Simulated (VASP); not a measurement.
Level of theory: LDA (Ceperley-Alder, Perdew-Zunger), VASP's LDA PAW potentials (set 64) (plane waves; VASP).

Input for VASP

### POSCAR
```
K
1
   -2.5208471748     2.5208471748     2.5208471748
    2.5208471748    -2.5208471748     2.5208471748
    2.5208471748     2.5208471748    -2.5208471748
K
1
Direct
  0.0000000000   0.0000000000   0.0000000000
```

### KPOINTS
```
k-points along high-symmetry lines
15
Line-mode
Reciprocal
  0.000000   0.000000   0.000000 ! GAMMA
  0.500000  -0.500000   0.500000 ! H

  0.500000  -0.500000   0.500000 ! H
  0.000000  -0.000000   0.500000 ! N

  0.000000  -0.000000   0.500000 ! N
  0.000000   0.000000   0.000000 ! GAMMA

  0.000000   0.000000   0.000000 ! GAMMA
  0.250000   0.250000   0.250000 ! P

  0.250000   0.250000   0.250000 ! P
  0.500000  -0.500000   0.500000 ! H

  0.250000   0.250000   0.250000 ! P
  0.000000  -0.000000   0.500000 ! N
```

INCAR:
```
# general
SYSTEM  =  K
PREC    =  Accurate
ENCUT   =  520
LREAL   =  .False.
LASPH   =  .True.
ICHARG  =  11

# electronic loop
EDIFF   =  1E-7
NELM    =  100
ALGO    =  Normal

# smearing
ISMEAR  =  0
SIGMA   =  0.05

# output
LWAVE   =  .False.
LCHARG  =  .False.
LORBIT  =  11
```

POTCAR, in this order: K_sv (LDA.64 set). Program: vasp_std. Read from the step before: CHGCAR.

Output of the run:

File OUTCAR:
```
 ion  position               nearest neighbor table
   1  0.000  0.000  0.000-
  LATTYP: Found a body centered cubic cell.
 ALAT       =     5.0416943496
 Subroutine PRICEL returns:
 Original cell was already a primitive cell.
 Subroutine GETGRP returns: Found 48 space group operations
The static configuration has the point symmetry O_h .
The dynamic configuration has the point symmetry O_h .
 Subroutine INISYM returns: Found 48 space group operations
   k-points           NKPTS =     90   k-points in BZ     NKDIM =     90   number of bands    NBANDS=      8
   number of dos      NEDOS =    301   number of ions     NIONS =      1
   total plane-waves  NPLWV =  32768
   dimension x,y,z NGX =    32 NGY =   32 NGZ =   32
   dimension x,y,z NGXF=    64 NGYF=   64 NGZF=   64
   ions per type =               1
   PREC   = accura    normal or accurate (medium, high low for compatibility)
   ISTART =      0    job   : 0-new  1-cont  2-samecut
   ICHARG =     11    charge: 1-file 2-atom 10-const
   ISPIN  =      1    spin polarized calculation?
   LNONCOLLINEAR =      F non collinear calculations
   LSORBIT =      F    spin-orbit coupling
   INIWAV =      1    electr: 0-lowe 1-rand  2-diag
   ENCUT  =  520.0 eV  38.22 Ry    6.18 a.u.   8.12  8.12  8.12*2*pi/ulx,y,z
   NELM   =    100;   NELMIN=  2; NELMDL= -5     # of ELM steps
   EDIFF  = 0.1E-06   stopping-criterion for ELM
   LREAL  =      F    real-space projection
   NLSPLINE    = F    spline interpolate recip. space projectors
   LMAXMIX     =    2 max onsite mixed and CHGCAR
   VOSKOWN=      0    Vosko Wilk Nusair interpolation
   EDIFFG = 0.1E-05   stopping-criterion for IOM
   NSW    =      0    number of steps for IOM
   NBLOCK =      1;   KBLOCK =      1    inner block; outer block
   IBRION =     -1    ionic relax: 0-MD 1-quasi-New 2-CG
   NFREE  =      0    steps in history (QN), initial steepest desc. (CG)
   ISIF   =      2    stress and relaxation
   ISYM   =      2    0-nonsym 1-usesym 2-fastsym
   TEIN   =    0.0    initial temperature
   TEBEG  =    0.0;   TEEND  =   0.0 temperature during run
   SMASS  =  -3.00    Nose mass-parameter (am)
   PSTRESS=    0.0 pullay stress
   NELECT =       9.0000    total number of electrons
   EFERMI =   0.00;   METHOD = LEGACY
   ISMEAR =     0;   SIGMA  =   0.05  broadening in eV -4-tet -1-fermi 0-gaus
   IALGO  =     38    algorithm
   LDIAG  =      T    sub-space diagonalisation (order eigenvalues)
   IMIX   =      4    mixing-type and parameters
     AMIX     =   0.40;   BMIX     =  1.00
     AMIX_MAG =   1.60;   BMIX_MAG =  1.00
     AMIN     =   0.10
   GGA     = CA    functional components
   VOSKOWN =     0    Vosko Wilk Nusair interpolation
   LHFCALC =     F    Hartree Fock is set to
   LHFONE  =     F    Hartree Fock one center treatment
   AEXX    =    0.0000 exact exchange contribution
   IVDW    =     0    specifies the selected vdW correction
   LEPSILON=     F    determine dielectric tensor
   LRPA    =     F    only Hartree local field effects (RPA)
  energy-cutoff  :      520.00
  volume of cell :       64.08
      direct lattice vectors                 reciprocal lattice vectors
    -2.520847175  2.520847175  2.520847175     0.000000000  0.198346018  0.198346018
     2.520847175 -2.520847175  2.520847175     0.198346018  0.000000000  0.198346018
     2.520847175  2.520847175 -2.520847175     0.198346018  0.198346018  0.000000000
 k-point     1 :   0.0000 0.0000 0.0000  plane waves:    1721
 k-point     2 :   0.0357-0.0357 0.0357  plane waves:    1733
 k-point     3 :   0.0714-0.0714 0.0714  plane waves:    1729
 k-point     4 :   0.1071-0.1071 0.1071  plane waves:    1717
 k-point     5 :   0.1429-0.1429 0.1429  plane waves:    1733
 k-point     6 :   0.1786-0.1786 0.1786  plane waves:    1737
 k-point     7 :   0.2143-0.2143 0.2143  plane waves:    1729
 k-point     8 :   0.2500-0.2500 0.2500  plane waves:    1725
 k-point     9 :   0.2857-0.2857 0.2857  plane waves:    1737
 k-point    10 :   0.3214-0.3214 0.3214  plane waves:    1746
 k-point    11 :   0.3571-0.3571 0.3571  plane waves:    1730
...
```

File OSZICAR:
```
       N       E                     dE             d eps       ncg     rms          rms(c)
DAV:   1     0.490547095494E+02    0.49055E+02   -0.37719E+03  1440   0.878E+02
DAV:   2     0.252376560501E+00   -0.48802E+02   -0.48512E+02  1456   0.235E+02
DAV:   3    -0.127648695833E+01   -0.15289E+01   -0.15274E+01  2384   0.350E+01
DAV:   4    -0.130524927164E+01   -0.28762E-01   -0.28756E-01  2128   0.381E+00
DAV:   5    -0.130559848992E+01   -0.34922E-03   -0.34922E-03  2432   0.271E-01
DAV:   6    -0.130560247549E+01   -0.39856E-05   -0.39856E-05  2328   0.173E-02
DAV:   7    -0.130560248026E+01   -0.47704E-08   -0.48201E-08  2456   0.884E-04
   1 F= -.13056025E+01 E0= -.13052142E+01  d E =-.776574E-03
```

**OUTCAR**
```
 val. band max:        0.5400616343   @ k =   0.0714   0.0714   0.4286

 cond. band min:       0.5562312683   @ k =   0.1071  -0.1071   0.5000



 k-point     1 :       0.0000    0.0000    0.0000
  band No.  band energies     occupation
      1     -31.7382      2.00000
      2     -15.4046      2.00000
      3     -15.4046      2.00000
      4     -15.4046      2.00000
      5      -2.3646      2.00000
      6       4.2857      0.00000
      7       4.2857      0.00000
      8       4.2857      0.00000

 k-point     2 :       0.0357   -0.0357    0.0357
  band No.  band energies     occupation
      1     -31.7379      2.00000
      2     -15.4066      2.00000
      3     -15.4056      2.00000
      4     -15.4056      2.00000
      5      -2.3287      2.00000
      6       4.2514      0.00000
      7       4.2514      0.00000
      8       4.3065      0.00000

 k-point     3 :       0.0714   -0.0714    0.0714
  band No.  band energies     occupation
      1     -31.7373      2.00000
      2     -15.4123      2.00000
      3     -15.4084      2.00000
      4     -15.4084      2.00000
      5      -2.2216      2.00000
      6       4.1589      0.00000
      7       4.1589      0.00000
      8       4.3684      0.00000

 k-point     4 :       0.1071   -0.1071    0.1071
  band No.  band energies     occupation
      1     -31.7363      2.00000
      2     -15.4210      2.00000
      3     -15.4129      2.00000
      4     -15.4129      2.00000
      5      -2.0455      2.00000
      6       4.0327      0.00000
      7       4.0327      0.00000
      8       4.4704      0.00000

 k-point     5 :       0.1429   -0.1429    0.1429
  band No.  band energies     occupation
      1     -31.7350      2.00000
      2     -15.4317      2.00000
      3     -15.4191      2.00000
      4     -15.4191      2.00000
      5      -1.8037      2.00000
      6       3.8988      0.00000
      7       3.8988      0.00000
      8       4.0866      0.00000
...
```

The density is held fixed in this step, so its total energy and stress have no physical meaning. The occupations come from filling only the k-points on the path, so they and the Fermi level they imply are not those of the crystal; the Fermi level has to come from a run on a regular mesh. K is a metal, and the space between the printed "val. band max" and "cond. band min" is no band gap, only the spacing of the sampled levels.

The compound is K in the bcc structure. It was relaxed first, which changed the volume by -13 %.
